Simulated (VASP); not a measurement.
Input of a VASP 6.6.1 run:

File INCAR:

```
PREC = Accurate
ENCUT = 520
EDIFF = 1E-7
ISMEAR = 0
SIGMA = 0.01
LREAL = F
LASPH = T
NELM = 100
ALGO = Fast
ISIF = 2
LWAVE = F
LCHARG = F
LDIPOL = T
IDIPOL = 3
DIPOL = 0.5 0.5 0.500
GGA = PE
IVDW = 12
NBANDS = 16
```

File KPOINTS:

```
regular mesh
0
Gamma
  12 12 1
```

Contents of POSCAR:

```
SiSn
1.0
    4.2483909799      0.0000000000      0.0000000000
   -2.1241954900      3.6792145137      0.0000000000
    0.0000000000      0.0000000000     28.0000000000
Si Sn
1 1
Direct
    0.3333333333      0.6666666667      0.5124507635
    0.6666666667      0.3333333333      0.4875492365
```

Potentials or basis: VASP PAW PBE potentials, release 64 (Si, Sn_d).

Launch:

```sh
$ cat potpaw_PBE.64/Si/POTCAR potpaw_PBE.64/Sn_d/POTCAR > POTCAR
$ mpirun -np 1 vasp_std > vasp.out
```

**Question.** Estimate the largest force.

**Answer.** 0.004 eV/Å.

**Question.** What does it give for the band gap on the k mesh?

**Answer.** 0.24 eV, direct.

Forces in eV/Å, atoms in the order of the input:
```
Si   0.000  0.000 -0.004
Sn   0.000  0.000  0.004
```

Caveat: spin-orbit coupling is left out, which moves the levels of the heavy elements.

Cost: the PBE+D3(BJ) single point behind this (2 atoms in its input) took 2.6 min on one MPI rank of AMD EPYC 9R45 (Zen 5). The host was shared with other jobs.
